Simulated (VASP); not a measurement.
**NbZn3Ge4P8 (a cell with a defect): single point with PBEsol**

The system is NbZn3Ge4P8 (a cell with a defect).

```xyz
16
Lattice="5.4241 0.0000 0.0000 0.0000 5.4241 0.0000 0.0000 0.0000 10.7085" Properties=species:S:1:pos:R:3 pbc="T T T"
Zn    5.4219    0.0342   10.6647
Zn    0.0542    2.6612    2.7270
Zn    2.7322    0.0098    8.0391
Ge    0.0020    0.0497    5.3141
Ge    2.6721    0.0202    2.7131
Ge    2.7021    2.7854    0.0326
Ge    5.3884    2.7734    8.0424
P     1.3699    1.3248    1.3699
P     1.3901    1.3582    6.7141
P     4.0996    4.0480    1.2970
P     4.0898    1.3505    3.9731
P     1.3831    4.1251    4.0526
P     1.4166    3.9763    9.3419
P     4.1060    4.0676    6.6799
P     4.0554    1.3595    9.3526
Nb    2.7172    2.6839    5.3376
```

| Item | Value |
| --- | --- |
| Program | VASP 6.6.1 |
| Task | single point |
| Functional | PBEsol |
| Potentials or basis | VASP PAW PBE potentials, release 64 (Zn, Ge_d, P, Nb_sv) |
| Cutoff | 410 eV |
| k mesh | 2 × 2 × 2, shifted |
| Occupations | methfessel-paxton, width 0.05 eV |
| Spin | no spin polarisation |

```json
{
  "Largest force": "1.886 eV/Å"
}
```

Forces on the atoms (eV/Å):
```
Zn   0.276 -0.288  0.010
Zn  -0.019  0.555 -0.799
Zn  -0.057 -0.243  0.448
Ge   0.083 -0.134  0.607
Ge   0.904 -0.480 -1.584
Ge   0.288 -1.393  0.247
Ge   0.351 -0.944  0.894
P   -0.203  0.294 -0.500
P   -1.166 -0.401  0.436
P    0.208  0.672  0.934
P    0.231 -0.504 -0.234
P   -0.723  0.069 -0.398
P   -0.707  1.445 -0.208
P    0.128  0.692 -0.134
P    0.101  0.288  0.096
Nb   0.304  0.371  0.186
```

Levels at points of the mesh, in eV from the Fermi level:
| k point | band 69 | band 70 | band 71 | band 72 | band 73 | band 74 |
| --- | --- | --- | --- | --- | --- | --- |
| (0.25, 0.25, 0.25) | -0.83 | -0.57 | -0.06 | 0.10 | 0.44 | 1.00 |

Run time: 2.5 min on 1 thread of Intel(R) Xeon(R) Platinum 8375C CPU @ 2.90GHz (Ice Lake), with other jobs on the host, peak memory 0.32 GiB.

Caveat: the k points lie up to 0.58 Å⁻¹ apart; the cell carries a net charge on a neutralising background, which shifts energy and pressure; the cell is charged against a uniform background, so pressure and absolute levels hang on convention; the PAW data sets were made with another functional, which shifts forces and pressure a little.
